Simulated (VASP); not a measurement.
# CO in VASP: further runs, part 2 of 2

VASP 6.6.1. The steps go on from the part before.

## (4) Molecular dynamics, PBE+D3(BJ)

The input, INCAR:

```
SYSTEM = CO
ALGO = Normal
EDIFF = 1E-5
ENCUT = 520
GGA = PE
IBRION = 0
ISIF = 2
ISMEAR = -1
ISYM = 0
IVDW = 12
LANGEVIN_GAMMA = 20 20
LASPH = .TRUE.
LCHARG = .FALSE.
LREAL = .FALSE.
LWAVE = .FALSE.
MDALGO = 3
NBANDS = 42
NELM = 100
NELMIN = 4
NSW = 40
POTIM = 1.0
PREC = Accurate
RANDOM_SEED = 727958 0 0
SIGMA = 0.02
TEBEG = 350.0
TEEND = 350.0
```

The input, KPOINTS:

```
k-points
0
G
  1 1 1
  0 0 0
```

The input, POSCAR:

```
CO
1.0
    7.0338500000      0.0000000000      0.0000000000
    0.0000000000      7.0338500000      0.0000000000
    0.0000000000      0.0000000000      7.0338500000
O C
6 6
Direct
    0.8965456300      0.5377916500      0.3011278200
   -0.1487168900      0.2846579200     -0.0703689600
    0.2628932500      0.7354924200      0.8612912200
    0.3831767100      0.4445076600      0.3300089400
    0.2763782900     -0.0192685400      0.4508091900
    0.5916649800      0.6395571800      0.6960522100
    0.9641279900      0.6824509000      0.2886383900
    0.0030594500      0.2767892000     -0.0160313300
    0.1291065400      0.6456032600      0.8832338600
    0.4078879600      0.4362802400      0.1739624500
    0.3331803500     -0.1030898900      0.3239347000
    0.6287489800      0.7904704200      0.7441132700
```

Potentials or basis: VASP PAW PBE potentials, release 64 (O, C).

The run is started by

```bash
$ cat potpaw_PBE.64/O/POTCAR potpaw_PBE.64/C/POTCAR > POTCAR
$ mpirun -np 1 vasp_gam > vasp.out
```

OUTCAR:

```text
SYSTEM = CO
   EDIFF = 1E-5
   ENCUT = 520
   GGA = PE
   IBRION = 0
   ISIF = 2
   ISMEAR = -1
   ISYM = 0
   IVDW = 12
   LASPH = .TRUE.
   LREAL = .FALSE.
   NELM = 100
   NELMIN = 4
   NSW = 40
   POTIM = 1.0
   PREC = Accurate
   TEBEG = 350.0
 IVDW          = 12

 ion  position               nearest neighbor table
   1  0.897  0.538  0.301-   7 1.13
   2  0.851  0.285  0.930-   8 1.14
   3  0.263  0.735  0.861-   9 1.14
   4  0.383  0.445  0.330-  10 1.11
   5  0.276  0.981  0.451-  11 1.14
   6  0.592  0.640  0.696-  12 1.14
   7  0.964  0.682  0.289-   1 1.13
   8  0.003  0.277  0.984-   2 1.14
   9  0.129  0.646  0.883-   3 1.14
  10  0.408  0.436  0.174-   4 1.11
  11  0.333  0.897  0.324-   5 1.14
  12  0.629  0.790  0.744-   6 1.14

IMPORTANT INFORMATION: All symmetrisations will be switched off!
NOSYMM: (Re-)initialisation of all symmetry stuff for point group C_1.

----------------------------------------------------------------------------------------

                                     Primitive cell

  volume of cell :     348.0001

  direct lattice vectors                    reciprocal lattice vectors
[... 129 lines left out ...]
  ---------------------------------------------------
  free energy    TOTEN  =       -88.38106279 eV

  energy without entropy =      -88.38106279  energy(sigma->0) =      -88.38106279

------------------------ aborting loop because EDIFF is reached ----------------------------------------

 Edisp (eV)   -0.57674

 E8    (eV) :    -0.1522
[... 161 lines left out ...]
  ENERGY OF THE ELECTRON-ION-THERMOSTAT SYSTEM (eV)
  ---------------------------------------------------
% ion-electron   TOTEN  =       -88.940004  see above
  kinetic energy EKIN   =         0.484975
  kin. lattice  EKIN_LAT=         0.000000  (temperature  312.66 K)
  nose potential ES     =         0.000000
  nose kinetic   EPS    =         0.000000
  ---------------------------------------------------
  total energy   ETOTAL =       -88.455029 eV

[... ionic steps 4 to 37 ...]

--------------------------------------- Ionic step       38  -------------------------------------------

 number of electron      60.0000001 magnetization

------------------------ aborting loop because EDIFF is reached ----------------------------------------
[... 115 lines left out ...]
--------------------------------------- Ionic step       40  -------------------------------------------

 number of electron      60.0000008 magnetization

 Free energy of the ion-electron system (eV)
  ---------------------------------------------------
  ext. energy  EPLUGINS =         0.00000000
  ---------------------------------------------------
  free energy    TOTEN  =       -88.36206850 eV

  energy without entropy =      -88.36206850  energy(sigma->0) =      -88.36206850

 E-fermi :  -5.2918     XC(G=0):  -5.5092

 val. band max:       -5.8205954774   @ k =   0.0000   0.0000   0.0000
 cond. band min:      -0.4416458461   @ k =   0.0000   0.0000   0.0000
 fundamental gap:      5.3789496313
 Fermi energy:        -5.2917927222

 k-point     1 :       0.0000    0.0000    0.0000
  band No.  band energies     occupation
      1     -26.5633      2.00000
      2     -26.4799      2.00000
      3     -26.3840      2.00000
      4     -26.1813      2.00000
      5     -26.1098      2.00000
      6     -25.9795      2.00000
[... 83 lines left out ...]
  ENERGY OF THE ELECTRON-ION-THERMOSTAT SYSTEM (eV)
  ---------------------------------------------------
% ion-electron   TOTEN  =       -88.939055  see above
  kinetic energy EKIN   =         1.109271
  kin. lattice  EKIN_LAT=         0.000000  (temperature  715.14 K)
  nose potential ES     =         0.000000
  nose kinetic   EPS    =         0.000000
  ---------------------------------------------------
  total energy   ETOTAL =       -87.829783 eV
```

It took 12 min on 1 thread of Intel Xeon 8259CL, shared host; peak memory 0.42 GiB.

Results:

```yaml
Dispersion_energy_per_atom: -0.048 eV
```

Step by step:
| step | potential energy change (eV) | largest force (eV/Å) | pressure (GPa) | volume (Å³) | temperature (K) |
| --- | --- | --- | --- | --- | --- |
| 1 | 0.0000 | 3.9328 | 1.52 | 348.00 | 315 |
| 2 | 0.0295 | 4.9544 | 1.66 | 348.00 | 287 |
| 3 | 0.0178 | 4.6901 | 1.50 | 348.00 | 313 |
| 4 | -0.0072 | 3.6348 | 1.16 | 348.00 | 353 |
| 5 | -0.0306 | 2.1028 | 0.63 | 348.00 | 398 |
| 6 | -0.0376 | 1.9279 | 0.10 | 348.00 | 418 |
| 7 | -0.0224 | 2.2189 | -0.37 | 348.00 | 393 |
| 8 | -0.0039 | 2.6721 | -0.69 | 348.00 | 350 |
| 9 | 0.0140 | 3.4344 | -0.81 | 348.00 | 323 |
| 10 | 0.0226 | 3.6933 | -0.75 | 348.00 | 324 |
| 11 | 0.0084 | 3.2371 | -0.43 | 348.00 | 350 |
| 12 | -0.0013 | 2.4808 | 0.03 | 348.00 | 357 |
| 13 | -0.0074 | 2.2299 | 0.54 | 348.00 | 376 |
| 14 | -0.0119 | 2.8091 | 1.04 | 348.00 | 402 |
| 15 | -0.0089 | 2.9641 | 1.44 | 348.00 | 401 |
| 16 | 0.0043 | 2.8108 | 1.67 | 348.00 | 390 |
| 17 | 0.0182 | 3.7627 | 1.67 | 348.00 | 390 |
| 18 | 0.0333 | 4.0320 | 1.64 | 348.00 | 424 |
| 19 | 0.0434 | 3.7711 | 1.42 | 348.00 | 447 |
| 20 | 0.0343 | 2.8303 | 1.01 | 348.00 | 450 |
| 21 | 0.0164 | 2.5923 | 0.49 | 348.00 | 449 |
| 22 | 0.0013 | 2.4421 | -0.07 | 348.00 | 444 |
| 23 | 0.0078 | 2.6518 | -0.58 | 348.00 | 450 |
| 24 | 0.0178 | 3.2838 | -0.88 | 348.00 | 473 |
| 25 | 0.0285 | 3.8275 | -0.98 | 348.00 | 489 |
| 26 | 0.0274 | 3.7742 | -0.80 | 348.00 | 499 |
| 27 | 0.0206 | 3.0867 | -0.39 | 348.00 | 523 |
| 28 | 0.0225 | 2.8252 | 0.16 | 348.00 | 546 |
| 29 | 0.0279 | 4.4039 | 0.70 | 348.00 | 542 |
| 30 | 0.0237 | 5.1020 | 1.16 | 348.00 | 552 |
| 31 | 0.0069 | 4.9558 | 1.51 | 348.00 | 594 |
| 32 | -0.0169 | 3.7893 | 1.70 | 348.00 | 606 |
| 33 | -0.0400 | 3.2202 | 1.58 | 348.00 | 614 |
| 34 | -0.0380 | 3.3253 | 1.28 | 348.00 | 634 |
| 35 | -0.0172 | 2.9992 | 0.71 | 348.00 | 632 |
| 36 | 0.0062 | 3.4627 | 0.07 | 348.00 | 620 |
| 37 | 0.0367 | 4.4640 | -0.61 | 348.00 | 615 |
| 38 | 0.0466 | 4.8368 | -1.12 | 348.00 | 633 |
| 39 | 0.0362 | 4.6112 | -1.40 | 348.00 | 661 |
| 40 | 0.0187 | 3.8427 | -1.47 | 348.00 | 715 |

Caveat: the k points lie up to 0.89 Å⁻¹ apart.

## (5) The runs side by side

| task | cell | pressure (GPa) | largest force (eV/Å) |
| --- | --- | --- | --- |
| single point | as given, atomic positions A | 1.1 | 2.79 |
| single point | as given, atomic positions B | 1.8 | 2.92 |
| molecular dynamics | as given, atomic positions C | - | - |

Alike in all rows: level PBE+D3(BJ); potentials or basis VASP PAW PBE potentials, release 64 (O, C); no spin polarisation; k mesh 1 × 1 × 1; cutoff (eV) 520; smearing fermi-dirac 0.02 eV.

Caveats: all runs use coarse meshes; the atoms stand as in a frame of molecular dynamics (at least some runs).

Total energies depend on the potentials used, so only differences within one code and one set of settings carry meaning.
